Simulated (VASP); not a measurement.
OSZICAR of a VASP run on Sr12Ti12O35:

### OSZICAR
```
...
RMM:   2    -0.467578928495E+03   -0.15400E-02   -0.18977E-02   920   0.387E-01    0.282E-01
RMM:   3    -0.467579292440E+03   -0.36395E-03   -0.46281E-03  1176   0.166E-01    0.166E-01
RMM:   4    -0.467579268364E+03    0.24076E-04   -0.94615E-04  1326   0.722E-02    0.142E-01
RMM:   5    -0.467579257846E+03    0.10518E-04   -0.47893E-04  1302   0.498E-02    0.126E-01
RMM:   6    -0.467579228845E+03    0.29000E-04   -0.21659E-04  1297   0.331E-02    0.436E-02
RMM:   7    -0.467579244739E+03   -0.15893E-04   -0.11131E-04  1115   0.201E-02    0.319E-02
RMM:   8    -0.467579246328E+03   -0.15894E-05   -0.60388E-05   895   0.147E-02
  48 F= -.46757925E+03 E0= -.46757091E+03  d E =-.125235E-02  mag=     3.0000
       N       E                     dE             d eps       ncg     rms          rms(c)
DAV:   1    -0.467578883500E+03    0.36124E-03   -0.21740E-01   944   0.109E+00    0.131E-01
RMM:   2    -0.467579329388E+03   -0.44589E-03   -0.54105E-03   948   0.205E-01    0.150E-01
RMM:   3    -0.467579435613E+03   -0.10622E-03   -0.13109E-03  1219   0.866E-02    0.899E-02
RMM:   4    -0.467579435479E+03    0.13400E-06   -0.29845E-04  1297   0.400E-02    0.875E-02
RMM:   5    -0.467579431599E+03    0.38794E-05   -0.14967E-04  1256   0.270E-02    0.659E-02
RMM:   6    -0.467579424113E+03    0.74865E-05   -0.72701E-05  1141   0.192E-02
  49 F= -.46757942E+03 E0= -.46757114E+03  d E =-.143014E-02  mag=     3.0000
       N       E                     dE             d eps       ncg     rms          rms(c)
DAV:   1    -0.467578740912E+03    0.69069E-03   -0.75259E-01   944   0.200E+00    0.231E-01
RMM:   2    -0.467580150021E+03   -0.14091E-02   -0.17537E-02   912   0.367E-01    0.231E-01
RMM:   3    -0.467580505161E+03   -0.35514E-03   -0.41949E-03  1157   0.159E-01    0.132E-01
RMM:   4    -0.467580505888E+03   -0.72643E-06   -0.92960E-04  1309   0.725E-02    0.120E-01
RMM:   5    -0.467580494881E+03    0.11007E-04   -0.42848E-04  1305   0.464E-02    0.107E-01
RMM:   6    -0.467580471576E+03    0.23305E-04   -0.19245E-04  1279   0.309E-02    0.283E-02
RMM:   7    -0.467580486056E+03   -0.14480E-04   -0.10575E-04  1016   0.184E-02    0.203E-02
RMM:   8    -0.467580488900E+03   -0.28436E-05   -0.49011E-05   850   0.133E-02
  50 F= -.46758049E+03 E0= -.46757221E+03  d E =-.106479E-02  mag=     3.0000
       N       E                     dE             d eps       ncg     rms          rms(c)
DAV:   1    -0.467580104109E+03    0.38195E-03   -0.21508E-01   944   0.107E+00    0.124E-01
RMM:   2    -0.467580525862E+03   -0.42175E-03   -0.51555E-03   939   0.197E-01    0.127E-01
RMM:   3    -0.467580628400E+03   -0.10254E-03   -0.12167E-03  1215   0.837E-02    0.777E-02
RMM:   4    -0.467580632510E+03   -0.41107E-05   -0.30550E-04  1293   0.402E-02    0.844E-02
RMM:   5    -0.467580622808E+03    0.97022E-05   -0.13798E-04  1236   0.261E-02    0.456E-02
RMM:   6    -0.467580620458E+03    0.23502E-05   -0.71164E-05  1110   0.187E-02
  51 F= -.46758062E+03 E0= -.46757236E+03  d E =-.119635E-02  mag=     3.0000
       N       E                     dE             d eps       ncg     rms          rms(c)
DAV:   1    -0.467579818593E+03    0.80422E-03   -0.74128E-01   912   0.198E+00    0.211E-01
RMM:   2    -0.467581154002E+03   -0.13354E-02   -0.16602E-02   912   0.354E-01    0.205E-01
RMM:   3    -0.467581500401E+03   -0.34640E-03   -0.39560E-03  1166   0.153E-01    0.120E-01
RMM:   4    -0.467581494543E+03    0.58580E-05   -0.86096E-04  1333   0.689E-02    0.106E-01
RMM:   5    -0.467581498320E+03   -0.37772E-05   -0.40553E-04  1317   0.435E-02    0.895E-02
RMM:   6    -0.467581479247E+03    0.19073E-04   -0.18161E-04  1284   0.289E-02    0.245E-02
RMM:   7    -0.467581490886E+03   -0.11639E-04   -0.95496E-05   981   0.175E-02    0.170E-02
RMM:   8    -0.467581493914E+03   -0.30274E-05   -0.51376E-05   847   0.129E-02
  52 F= -.46758149E+03 E0= -.46757328E+03  d E =-.873456E-03  mag=     3.0000
       N       E                     dE             d eps       ncg     rms          rms(c)
DAV:   1    -0.467580964660E+03    0.52623E-03   -0.28340E-01   920   0.122E+00    0.130E-01
RMM:   2    -0.467581496707E+03   -0.53205E-03   -0.65289E-03   932   0.220E-01    0.127E-01
RMM:   3    -0.467581630376E+03   -0.13367E-03   -0.15338E-03  1199   0.933E-02    0.766E-02
RMM:   4    -0.467581630872E+03   -0.49522E-06   -0.35973E-04  1304   0.432E-02    0.739E-02
RMM:   5    -0.467581630206E+03    0.66566E-06   -0.17050E-04  1267   0.279E-02    0.535E-02
RMM:   6    -0.467581624099E+03    0.61067E-05   -0.82188E-05  1139   0.196E-02
  53 F= -.46758162E+03 E0= -.46757338E+03  d E =-.100364E-02  mag=     3.0000
       N       E                     dE             d eps       ncg     rms          rms(c)
DAV:   1    -0.467580396901E+03    0.12333E-02   -0.89970E-01   912   0.217E+00    0.232E-01
RMM:   2    -0.467581991508E+03   -0.15946E-02   -0.19998E-02   912   0.386E-01    0.226E-01
RMM:   3    -0.467582405463E+03   -0.41395E-03   -0.47289E-03  1170   0.166E-01    0.132E-01
RMM:   4    -0.467582420904E+03   -0.15441E-04   -0.11075E-03  1352   0.773E-02    0.135E-01
RMM:   5    -0.467582401005E+03    0.19898E-04   -0.47192E-04  1346   0.465E-02    0.963E-02
RMM:   6    -0.467582384982E+03    0.16024E-04   -0.23099E-04  1299   0.325E-02    0.288E-02
RMM:   7    -0.467582396802E+03   -0.11820E-04   -0.13357E-04  1098   0.198E-02    0.198E-02
RMM:   8    -0.467582401024E+03   -0.42223E-05   -0.64411E-05   890   0.144E-02
  54 F= -.46758240E+03 E0= -.46757419E+03  d E =-.776925E-03  mag=     3.0000
       N       E                     dE             d eps       ncg     rms          rms(c)
DAV:   1    -0.467582234689E+03    0.16211E-03   -0.84730E-02   944   0.666E-01    0.725E-02
RMM:   2    -0.467582402368E+03   -0.16768E-03   -0.20409E-03   971   0.120E-01    0.707E-02
RMM:   3    -0.467582444105E+03   -0.41736E-04   -0.47780E-04  1251   0.506E-02    0.443E-02
RMM:   4    -0.467582448403E+03   -0.42984E-05   -0.13704E-04  1217   0.257E-02    0.497E-02
RMM:   5    -0.467582445553E+03    0.28501E-05   -0.62978E-05   996   0.163E-02
  55 F= -.46758245E+03 E0= -.46757419E+03  d E =-.821454E-03  mag=     3.0000
       N       E                     dE             d eps       ncg     rms          rms(c)
DAV:   1    -0.467581228776E+03    0.12196E-02   -0.82244E-01   944   0.206E+00    0.213E-01
RMM:   2    -0.467582707501E+03   -0.14787E-02   -0.18062E-02   914   0.365E-01    0.206E-01
RMM:   3    -0.467583075614E+03   -0.36811E-03   -0.41764E-03  1142   0.157E-01    0.118E-01
RMM:   4    -0.467583079787E+03   -0.41723E-05   -0.92750E-04  1310   0.710E-02    0.987E-02
RMM:   5    -0.467583062918E+03    0.16869E-04   -0.38998E-04  1295   0.447E-02    0.755E-02
RMM:   6    -0.467583065805E+03   -0.28870E-05   -0.19117E-04  1315   0.277E-02    0.323E-02
RMM:   7    -0.467583073749E+03   -0.79447E-05   -0.93639E-05   940   0.173E-02
  56 F= -.46758307E+03 E0= -.46757487E+03  d E =-.628197E-03  mag=     3.0000
       N       E                     dE             d eps       ncg     rms          rms(c)
DAV:   1    -0.467582796018E+03    0.26979E-03   -0.11251E-01   968   0.764E-01    0.822E-02
RMM:   2    -0.467583020052E+03   -0.22403E-03   -0.26729E-03   954   0.137E-01    0.773E-02
RMM:   3    -0.467583075101E+03   -0.55049E-04   -0.61512E-04  1247   0.581E-02    0.448E-02
RMM:   4    -0.467583080291E+03   -0.51893E-05   -0.16282E-04  1256   0.282E-02    0.446E-02
RMM:   5    -0.467583080273E+03    0.17462E-07   -0.75515E-05  1061   0.178E-02
  57 F= -.46758308E+03 E0= -.46757479E+03  d E =-.634720E-03  mag=     3.0000
       N       E                     dE             d eps       ncg     rms          rms(c)
DAV:   1    -0.467582031798E+03    0.10485E-02   -0.67173E-01   944   0.185E+00    0.182E-01
RMM:   2    -0.467583249622E+03   -0.12178E-02   -0.14352E-02   912   0.318E-01    0.164E-01
RMM:   3    -0.467583547359E+03   -0.29774E-03   -0.33045E-03  1163   0.137E-01    0.120E-01
RMM:   4    -0.467583561312E+03   -0.13954E-04   -0.82147E-04  1327   0.628E-02    0.992E-02
RMM:   5    -0.467583539458E+03    0.21854E-04   -0.27300E-04  1307   0.363E-02    0.504E-02
RMM:   6    -0.467583538289E+03    0.11693E-05   -0.16351E-04  1247   0.262E-02    0.192E-02
RMM:   7    -0.467583544389E+03   -0.61001E-05   -0.79122E-05   910   0.158E-02
  58 F= -.46758354E+03 E0= -.46757535E+03  d E =-.464116E-03  mag=     3.0000
       N       E                     dE             d eps       ncg     rms          rms(c)
DAV:   1    -0.467582782210E+03    0.75608E-03   -0.34606E-01   944   0.133E+00    0.132E-01
RMM:   2    -0.467583434817E+03   -0.65261E-03   -0.76345E-03   930   0.230E-01    0.114E-01
RMM:   3    -0.467583591957E+03   -0.15714E-03   -0.17188E-03  1209   0.979E-02    0.776E-02
RMM:   4    -0.467583607986E+03   -0.16029E-04   -0.44534E-04  1319   0.462E-02    0.799E-02
RMM:   5    -0.467583596933E+03    0.11053E-04   -0.17093E-04  1271   0.277E-02    0.393E-02
RMM:   6    -0.467583597788E+03   -0.85566E-06   -0.95557E-05  1151   0.197E-02
  59 F= -.46758360E+03 E0= -.46757533E+03  d E =-.517515E-03  mag=     3.0000
       N       E                     dE             d eps       ncg     rms          rms(c)
DAV:   1    -0.467583309606E+03    0.28733E-03   -0.28248E-01   944   0.121E+00    0.134E-01
RMM:   2    -0.467583869896E+03   -0.56029E-03   -0.67395E-03   924   0.223E-01    0.155E-01
RMM:   3    -0.467584001607E+03   -0.13171E-03   -0.15758E-03  1174   0.960E-02    0.885E-02
RMM:   4    -0.467584000081E+03    0.15257E-05   -0.37090E-04  1299   0.434E-02    0.873E-02
RMM:   5    -0.467583996431E+03    0.36504E-05   -0.16071E-04  1222   0.277E-02    0.577E-02
RMM:   6    -0.467583989965E+03    0.64662E-05   -0.82624E-05  1112   0.200E-02
  60 F= -.46758399E+03 E0= -.46757581E+03  d E =-.392176E-03  mag=     3.0000
```

Question: Which electronic solver shows in the log?

Answer: Each ionic step opens with blocked Davidson (DAV) and goes on with RMM-DIIS (RMM). The INCAR had ALGO = Fast.

Question: How was spin treated?

Answer: Collinear spin (ISPIN = 2): the summary line carries one mag value, 3.00 μB in the cell.

Question: Can the final energy be trusted as converged?

Answer: The calculation finished and met its thresholds. It stopped with EDIFF = 1E-5, NELM = 100, NSW = 120 and EDIFFG = -0.03 after 60 ionic steps (PBE GGA, plane waves, VASP's PBE PAW potentials (set 64)).  The cell is charged, with a uniform compensating background. The supercell is sampled at Γ alone, which is coarse: total energies, pressure and levels can be off, energies of defects by several tenths of an eV.

The cell is a supercell with a defect, built from SrTiO3 (cubic perovskite, the ideal cubic form; the compound distorts at low or room temperature): vac_O, charge +1. The total moment is imposed (NUPDOWN = 3), and this is an excited spin state: the highest filled spin-up level (4.34 eV) lies well above the lowest empty spin-down level (2.25 eV).
